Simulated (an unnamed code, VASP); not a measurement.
## PbO in two plane-wave programs

One calculation is typed for both programs; each brings its own data sets. How far apart do they land? The cell is generated by rule, not measured, and may not be a known phase. Of the first pair: The two relaxations start from unlike cells of this crystal (the structure described is the unnamed code's start), so only their ends are compared.

Method: plane waves, with VASP 6.6.1 beside it; PBEsol, in the unnamed code.

## (1) The structure

The structure is hexagonal, space group P6_3/mmc (No. 194). The conventional cell has a = 3.553 Å, b = 3.553 Å, c = 5.685 Å, α = 90.00°, β = 90.00°, γ = 120.00°. Nearest to Pb lie 6 O at 2.50 Å. Nearest to O lie 6 Pb at 2.50 Å. Farther neighbours and most contacts between anions are not listed.

## (2) the unnamed code: relaxation of cell and atoms, PBEsol, pair 1

The unnamed code runs on its default PAW (the set named soft_2) files.

The relaxed volume is the usual yardstick between codes: in a stiff, nearly cubic crystal its relative difference is about their pressure difference at one cell divided by the bulk modulus.

input.yaml

```yaml
crystal:
  lattice:
    - [3.55293, 0.0, 0.0]
    - [-1.77646, 3.07693, 0.0]
    - [0.0, 0.0, 5.68469]
  atoms:
    - { symbol: Pb, position: [0.0, 0.0, 0.0] }
    - { symbol: Pb, position: [0.0, 0.0, 0.5] }
    - { symbol: O, position: [0.333333, 0.666667, 0.25] }
    - { symbol: O, position: [0.666667, 0.333333, 0.75] }
kpoints:
  mp_grid: { grid: [6, 6, 4] }
hamiltonian:
  xc: pbesol
scf:
  occupations: { method: gaussian, width: 0.1 }
output:
  forces: true
  stress: true
  eigenvalues: true
relax:
  adjacent_minimum: "off"
  f_tol: 0.05
  max_steps: 80
  cell: { stress_tol: 0.5 }
```

Launch:

```
> dft run input.yaml --threads 4 --pin off --max-ram 7168MiB --backend cpu --events-out ev --progress --plain --runs-dir out
```

Numbers of over 12 decimals in the logs are rounded to 6 here.

Log:

```text
Warning: the atoms were moved onto the symmetric positions of the space group found under crystal.symmetry.tolerance 1.0e-5 (fractional; no operation is sought that the atoms, as they stand in a round, miss by more than twice it, and no atom is moved by as much as it), and the run uses the moved positions. Before a round's move an operation carried an atom to 3.55e-6 Å from where it should land, the largest such dist [...]
The last accepted step is kept in <dir> (removed where the run ends without a failure and the disk answers)
Engine: dft, aarch64-unknown-linux-gnu
Pseudopotentials: kind: paw
Pseudopotential: Pb, paw, valence charge 14, recommended cutoff 420 eV (normal), Pb.paw
Pseudopotential: O, paw, valence charge 6, recommended cutoff 420 eV (normal), O.paw
Functional definition: PBEsol
  exchange = pbesol_x
  correlation = pbesol_c
Crystal: 4 atoms, lattice volume = 62.146 Å³
Basis set: ecut = 420 eV, 1213 PW (Γ), exchange–correlation on 48×48×80 points (8 copies of the dense FFT grid, shifted against one another)
Bands: 24, of which v1, the nominal top of the filled ones, is band 20 counted from 1 (19 counted from 0)
Symmetry: 24 space group operations
Space group: P63/mmc (ITA 194), of the structure as read, at distance tolerance 4.0e-5 Å
k-points: 21 of 144
Non-local potential: Pb, projectors of the file, l = 0: 2, l = 1: 2, l = 2: 2, l = 3: 2
Non-local potential: O, projectors of the file, l = 0: 2, l = 1: 2, l = 2: 1
PAW form: soft (Blöchl's): semilocal exchange-correlation on the pseudo side does not see the compensation charge
PAW frozen core: Pb, regenerated for the run's functional, and the local potential with it (the file was generated under x = pbe(κ = 0.804, μ = 0.219515), c = pbe(β = 0.066725))
PAW frozen core: O, regenerated for the run's functional, and the local potential with it (the file was generated under x = pbe(κ = 0.804, μ = 0.219515), c = pbe(β = 0.066725))
PAW one-centre angular grid: Pb, 590 points (default); XC on 64 Gauss nodes
PAW one-centre angular grid: O, 110 points (default); XC on 64 Gauss nodes
Initial density: superposition of atomic densities (neutral atoms: chi_scale 0, normalization atom), corrected by the library's trained network
[...]
SCF 5 converged in 6 iterations: F = -24629.856536 eV  dr2 = 6.17e-11
relax step   5: F+E_penalty+E_count = -24629.85653608 eV  Δ(F+E_penalty+E_count) = -5.436e-2 eV  max|allowed force component| = 1.943e-16 eV/Å  Δτ_max = 0.0000 Å  P = +1.119 GPa  Ω = 69.150 Å³  stress off target by 2.37e0 GPa  SCF on the basis re-selected at this cell (its energy is not comparable with the rows above)  (6 SCF iters)
[...]
relax step   6: F+E_penalty+E_count = -24629.86067786 eV  Δ(F+E_penalty+E_count) = -4.142e-3 eV  max|allowed force component| = 3.099e-16 eV/Å  Δτ_max = 0.0000 Å  P = +0.030 GPa  Ω = 69.729 Å³  energy of the carried Pulay correction = -1.399e-3 eV  (6 SCF iters, dr2 threshold 4.00e-7 eV, accepted)
[...]
relax step   7: F+E_penalty+E_count = -24629.86214550 eV  Δ(F+E_penalty+E_count) = -1.468e-3 eV  max|allowed force component| = 3.123e-16 eV/Å  Δτ_max = 0.0000 Å  P = +0.040 GPa  Ω = 69.729 Å³  stress off target by 2.43e-1 GPa  SCF on the basis re-selected at this cell (its energy is not comparable with the rows above)  (7 SCF iters)
basis re-selected at this cell: Δ(F+E_penalty+E_count) = -1.468e-3 eV, ΔP = +0.011 GPa vs the last step (what re-selecting the basis moved, of the pressure what is left beyond the Pulay correction that the steps carried, after the strain that the cell walked since its last selection, with what the two solves' SCF thresholds leave and, on support functions, any second-order correction that the steps lacked; it is no m [...]
SCF converged after 7 iterations
Free energy (F): -24629.862146 eV
Harris-Foulkes:  -24629.862146 eV  (|F-HF|=1.82e-11)
Internal energy: -24629.860396 eV  (E = F + TS)
E sigma→0 (E₀):  -24629.861271 eV
Entropy (-TS):   -0.001749 eV (-0.437 meV/atom)
Fermi energy:    10.564631 eV
--- Per-component energies (eV) ---
  E_band       = -38.213703
  E_kinetic    = 920.723828
  E_local      = -2452.961535  (includes V_loc(G=0)·N_el)
  E_nonlocal   = 801.295615
  E_hartree    = 939.240352
  E_xc         = -585.286795
  E_vxc        = -454.047841  (∫ρ·V_xc dr)
  E_paw        = -20809.522374  (= ΣΔE_a)
  E_vpaw       = -731.709233  (= ΣTr[D̂ρ^β])
  E_aug_tail   = 0.004757  (compensation charges beyond the density's cutoff)
  E_ewald      = -3443.549055
  E_core_change = 0.194809  (= ΣΔE_core)
  E_smearing   = -0.001749  (= −TS)
  E_closure    = -0.000000  (closes the sum)
  Σ components = -24629.862146   (vs F -24629.862146, Δ=0.00e0)
--- Forces (eV/Å), atoms counted from 1 ---
  atom   1  Pb     0.00000000     0.00000000     0.00000000
  atom   2  Pb    -0.00000000    -0.00000000     0.00000000
  atom   3  O     -0.00000000     0.00000000     0.00000000
  atom   4  O      0.00000000    -0.00000000    -0.00000000
  max |Σ_I F_I| component: 8.33e-17 eV/Å
--- Stress (GPa, compression-positive) ---
       -0.061466       0.000000      -0.000000
        0.000000      -0.061466      -0.000000
       -0.000000      -0.000000       0.243499
  P = ⅓ Tr σ = 0.0402 GPa (0.402 kbar)
--- Band table (eV; the first three rows and the last of 21) ---
  k-point 0: bands = [... 16 lower, 8.1993, 8.6248, 8.6248, 10.3278, 11.0895, 16.9169, 16.9169, 18.4893]
  k-point 1: bands = [... 16 lower, 8.2638, 8.5646, 8.5646, 9.5506, 12.2124, 16.5059, 17.0844, 17.0844]
  k-point 2: bands = [... 16 lower, 8.4162, 8.4162, 8.6378, 8.6378, 14.1284, 14.1284, 17.5621, 17.5621]
  k-point 20: bands = [... 16 lower, 8.1557, 8.1557, 9.3347, 9.3347, 11.7498, 11.7498, 14.7290, 14.7290]
--- Relaxed structure (5 steps of the walk, 5 accepted, 2 SCFs on fresh bases) ---
  F+E_penalty+E_count = -24629.86214550 eV   max|allowed force component| = 3.123e-16 eV/Å   (the final SCF, on the basis selected at the relaxed cell)
  cell:  # Å, volume = 69.7286 Å³
    - [3.539939, -2.8761954645971677e-6, 8.323776527289136e-18]
    - [-1.769967, 3.065679, -4.1618824066664315e-18]
    - [1.3318042017165642e-17, 0, 6.425227]
  atoms:
    - { symbol: Pb, position: [0, 0, 0] }
    - { symbol: Pb, position: [0, 0, 0.500000] }
    - { symbol: O, position: [0.333333, 0.666667, 0.250000] }
    - { symbol: O, position: [0.666667, 0.333333, 0.750000] }
```

It took 4.9 s on 4 threads of Arm Neoverse V1, shared host.

In the SCF lines HF is the Harris–Foulkes energy and dr2 the Hartree energy of the density residual, in eV; the loop may stop once dr2 is under the threshold and the program's other checks hold. Hψ counts applications of the Hamiltonian.

## (3) VASP: relaxation of cell and atoms, PBEsol, pair 1

Its own start cell and the same functional, mesh and smearing now go to VASP, with its own data sets.

Lines of VASP's logs that name or quote its potential files are left out.

INCAR

```
SYSTEM = PbO
PREC = Accurate
ENCUT = 600
EDIFF = 1E-07
NELM = 120
ISMEAR = 0
SIGMA = 0.1
LREAL = .FALSE.
ALGO = Normal
GGA = PS
NBANDS = 26
LORBIT = 11
LWAVE = .FALSE.
LCHARG = .FALSE.
ISIF = 3
IBRION = 2
NSW = 80
EDIFFG = -0.005
LASPH = .TRUE.
GGA_COMPAT = .FALSE.
NELMIN = 4
KPAR = 2
```

POSCAR

```
PbO
1.0
    3.5366054329     -0.0000029853      0.0000000000
   -1.7683002271      3.0627916369      0.0000000000
    0.0000000000      0.0000000000      6.4332056808
Pb O
2 2
Direct
    0.0000000000      0.0000000000      0.0000000000
    0.0000000000      0.0000000000      0.5000000000
    0.3333334813      0.6666667750      0.2499999120
    0.6666668001      0.3333332250      0.7499999120
```

KPOINTS

```
Automatic mesh
0
Gamma
6 6 4
0 0 0
```

The projector-augmented-wave data sets are Pb_d and O (PBE family, release 64).

Launch:

```
> mpirun -np 2 vasp_std
```

Log:

```text
[banner, memory and clock lines left out]
running    2 mpi-ranks, on    1 nodes
 distrk:  each k-point on    1 cores,    2 groups
 distr:  one band on    1 cores,    1 groups

 POSCAR found type information on POSCAR PbO
 POSCAR found :  2 types and       4 ions
|                                                                             |
|               ----> ADVICE to this user running VASP <----                  |
|                                                                             |
|     You enforced a specific xc type in the INCAR file but a different       |
|     [... a line on the potential file left out ...]
|     I HOPE YOU KNOW WHAT YOU ARE DOING!                                     |
|                                                                             |

 LDA part: xc-table for (Slater+PW92), standard interpolation
 POSCAR, INCAR and KPOINTS ok, starting setup
 FFT: planning ... GRIDC
 FFT: planning ... GRID_SOFT
 FFT: planning ... GRID
 WAVECAR not read
 entering main loop
       N       E                     dE             d eps       ncg     rms          rms(c)
DAV:   1     0.490183588857E+03    0.49018E+03   -0.22039E+04  1092   0.208E+03
DAV:   2     0.389301811538E+02   -0.45125E+03   -0.43875E+03  1140   0.505E+02
DAV:   3    -0.225792305496E+02   -0.61509E+02   -0.58586E+02  1384   0.199E+02
DAV:   4    -0.255519066848E+02   -0.29727E+01   -0.29578E+01  1330   0.443E+01
DAV:   5    -0.256291628298E+02   -0.77256E-01   -0.77230E-01  1368   0.746E+00    0.110E+01
DAV:   6    -0.223461925486E+02    0.32830E+01   -0.24121E+01  1602   0.350E+01    0.654E+00
DAV:   7    -0.218880258929E+02    0.45817E+00   -0.32913E+00  1428   0.144E+01    0.232E+00
DAV:   8    -0.218953852353E+02   -0.73593E-02   -0.98970E-01  1108   0.679E+00    0.201E+00
DAV:   9    -0.218479259972E+02    0.47459E-01   -0.15696E-01  1310   0.275E+00    0.259E-01
DAV:  10    -0.218485875207E+02   -0.66152E-03   -0.76164E-03  1240   0.555E-01    0.389E-02
DAV:  11    -0.218486598235E+02   -0.72303E-04   -0.28819E-04  1566   0.168E-01    0.442E-02
DAV:  12    -0.218486494679E+02    0.10356E-04   -0.82844E-05  1344   0.779E-02    0.122E-02
DAV:  13    -0.218486455680E+02    0.39000E-05   -0.85475E-06  1636   0.362E-02    0.233E-03
DAV:  14    -0.218486457174E+02   -0.14948E-06   -0.14438E-06  1324   0.894E-03    0.162E-03
DAV:  15    -0.218486455734E+02    0.14407E-06   -0.19772E-07   600   0.518E-03    0.349E-04
DAV:  16    -0.218486455942E+02   -0.20787E-07   -0.15002E-07   652   0.283E-03
   1 F= -.21848646E+02 E0= -.21847780E+02  d E =-.218486E+02
 curvature:   0.00 expect dE= 0.000E+00 dE for cont linesearch  0.000E+00
 trial: gam= 0.00000 g(F)=  0.265E-40 g(S)=  0.119E-04 ort = 0.000E+00 (trialstep = 0.100E+01)
 search vector abs. value=  0.119E-04
 bond charge predicted
       N       E                     dE             d eps       ncg     rms          rms(c)
DAV:   1    -0.218487323054E+02   -0.86732E-04   -0.31731E-03  1300   0.751E-01    0.552E-02
DAV:   2    -0.218486683373E+02    0.63968E-04   -0.24028E-04  1384   0.173E-01    0.217E-02
DAV:   3    -0.218486543986E+02    0.13939E-04   -0.40926E-05  1486   0.107E-01    0.115E-02
DAV:   4    -0.218486506868E+02    0.37117E-05   -0.12506E-05  1546   0.405E-02    0.304E-03
DAV:   5    -0.218486500424E+02    0.64445E-06   -0.16612E-06  1450   0.165E-02    0.953E-04
DAV:   6    -0.218486499929E+02    0.49433E-07   -0.17881E-07   650   0.647E-03
   2 F= -.21848650E+02 E0= -.21847784E+02  d E =-.439878E-05
 trial-energy change:   -0.000004  1 .order   -0.000005   -0.000012    0.000003
 step:   0.8179(harm=  0.8179)  dis= 0.00000  next Energy=   -21.848650 (dE=-0.488E-05)
 reached required accuracy - stopping structural energy minimisation
```

Parts of OUTCAR (step 3):

```text
ion  position               nearest neighbor table
   1  0.000  0.000  0.000-   3 2.60   3 2.60   4 2.60   3 2.60   4 2.60   4 2.60   2 3.22   2 3.22

  LATTYP: Found a hexagonal cell.
 ALAT       =     3.5366054329
 C/A-ratio  =     1.8190340435

 Subroutine GETGRP returns: Found 24 space group operations
 (whereof 12 operations were pure point group operations)

The static configuration has the point symmetry D_3d.
 The point group associated with its full space group is D_6h.

 Found     21 irreducible k-points:

   k-points           NKPTS =     21   k-points in BZ     NKDIM =     21   number of bands    NBANDS=     26

   dimension x,y,z NGX =    28 NGY =   28 NGZ =   54
   dimension x,y,z NGXF=    56 NGYF=   56 NGZF=  108

   ENCUT  =  600.0 eV  44.10 Ry    6.64 a.u.   7.06  7.06 12.85*2*pi/ulx,y,z

   NELECT =      40.0000    total number of electrons

 k-points in reciprocal lattice and weights: Automatic mesh
   0.00000000  0.00000000  0.00000000       0.007
   0.16666667  0.00000000  0.00000000       0.042
   0.33333333  0.00000000  0.00000000       0.042
   0.50000000  0.00000000  0.00000000       0.021
   0.16666667  0.16666667  0.00000000       0.042
   0.33333333  0.16666667  0.00000000       0.083
   0.33333333  0.33333333  0.00000000       0.014
   0.00000000  0.00000000  0.25000000       0.014
   0.16666667  0.00000000  0.25000000       0.083
[...]
0.33333333  0.16666667  0.50000000       0.083
   0.33333333  0.33333333  0.50000000       0.014

 average (electrostatic) potential at core
       1 -90.0312       2 -90.0312       3 -67.9929       4 -67.9929

 E-fermi :   6.6686

 k-point     1 :       0.0000    0.0000    0.0000
  band No.  band energies     occupation
    ...
     16       4.3176      2.00000
     17       4.3176      2.00000
     18       4.7412      2.00000
     19       4.7412      2.00000
     20       6.4528      1.99773
     21       7.1929      0.00000
     22      13.0469      0.00000
     23      13.0469      0.00000
     24      14.5729      0.00000
     25      14.6855      0.00000
    ...

 k-point     2 :       0.1667    0.0000    0.0000
  band No.  band energies     occupation
    ...
     16       3.8141      2.00000
     17       4.0837      2.00000
     18       4.6860      2.00000
     19       4.7022      2.00000
     20       6.5942      1.70731
     21       7.7581      0.00000
     22      10.9357      0.00000
     23      12.3929      0.00000
     24      13.1454      0.00000
     25      13.6166      0.00000
    ...

 k-point     3 :       0.3333    0.0000    0.0000
  band No.  band energies     occupation
    ...
     16       3.5828      2.00000
     17       3.6254      2.00000
     18       4.6486      2.00000
     19       5.2142      2.00000
     20       5.4082      2.00000
     21       7.7941      0.00000
     22      10.0307      0.00000
     23      10.2426      0.00000
     24      12.1603      0.00000
     25      13.2018      0.00000
    ...

  Total       -0.0133035     -0.0133035     -0.0061976      0.0000000      0.0000000      0.0000000
  in kB       -0.3057520     -0.3057520     -0.1424380      0.0000000      0.0000000      0.0000000
  external PRESSURE =      -0.2513140 kB  Pullay stress =       0.0000000 kB

  energy-cutoff  :      600.00
  volume of cell :       69.71
      direct lattice vectors                 reciprocal lattice vectors
     3.536646379 -0.000002985  0.000000000     0.282753880  0.163247720  0.000000000
    -1.768320700  3.062827097 -0.000000000     0.000000276  0.326495899 -0.000000000
    -0.000000000  0.000000000  6.435643617    -0.000000000 -0.000000000  0.155384614

 POSITION                                       TOTAL-FORCE (eV/Angst)
 -----------------------------------------------------------------------------------
      0.00000      0.00000      0.00000         0.000000      0.000000      0.000000
     -0.00000      0.00000      3.21782         0.000000      0.000000      0.000000
      0.00000      2.04188      1.60891         0.000000     -0.000000      0.000000
      1.76832      1.02094      4.82673        -0.000000      0.000000      0.000000
 -----------------------------------------------------------------------------------
    total drift:                               -0.001183      0.000000      0.001306

  FREE ENERGIE OF THE ION-ELECTRON SYSTEM (eV)
  ---------------------------------------------------
  free  energy   TOTEN  =       -21.8486499929 eV

  energy  without entropy=      -21.8469182736  energy(sigma->0) =      -21.84778413

 reached required accuracy - stopping structural energy minimisation

 total charge
# of ion       s       p       d       tot
------------------------------------------
    1        1.476   0.497   9.863  11.836
    2        1.476   0.497   9.863  11.836
    3        1.583   3.275   0.000   4.858
    4        1.583   3.275   0.000   4.858
--------------------------------------------------
tot          6.117   7.544  19.726  33.387

[... 3 further parts left out ...]
```

CONTCAR:

```
PbO
   1.00000000000000
     3.5366463791285243   -0.0000029853358467    0.0000000000000000
    -1.7683207001865522    3.0628270973918825   -0.0000000000000000
    -0.0000000000000000    0.0000000000000000    6.4356436169364875
  Pb              O
     2     2
Direct
     0.0000000000000000    0.0000000000000000    0.0000000000000000
     0.0000000000000000    0.0000000000000000    0.5000000000000000
     0.3333334813000022    0.6666667750000030    0.2499999119999998
     0.6666668001000033    0.3333332249999970    0.7499999119999998
```

The k-mesh is coarse for a metal. The run keeps the 24 symmetry operations of its start, so it cannot find a distortion of lower symmetry.

## (4) Differences

Known differences besides the potentials themselves: the cutoff is 420 eV in the unnamed code and 600 eV in VASP; the unnamed code makes its cores anew for this functional, VASP keeps those of its PBE data sets; the unnamed code adds a Pulay correction to the stress that steers its cell, VASP none. Total energies have different zeros and are not compared.

Both answers:

```
                                         quantity  unnamed  VASP  difference
                                      volume (Å³)   69.73  69.71     +0.02 %
edge a after relaxation, in the typed setting (Å)   3.540  3.537     +0.09 %
edge c after relaxation, in the typed setting (Å)   6.425  6.436     -0.16 %
```

(Part 1 of 2 ends here.)

[Lines on the potential files, build, host, timing and source positions are cut from VASP's logs without a mark.]

[Logs are printed without paths, hosts, clocks, repeated set-up lines and the standing remarks that a program may print on its own settings, such as how far it seeks lower states.]

[Hosts, paths, dates, database ids (printed as entryN), source tags and the programs' standing remarks are cut or masked in the printed files.]

[VASP runs that did not converge can be left out without a line of their own.]
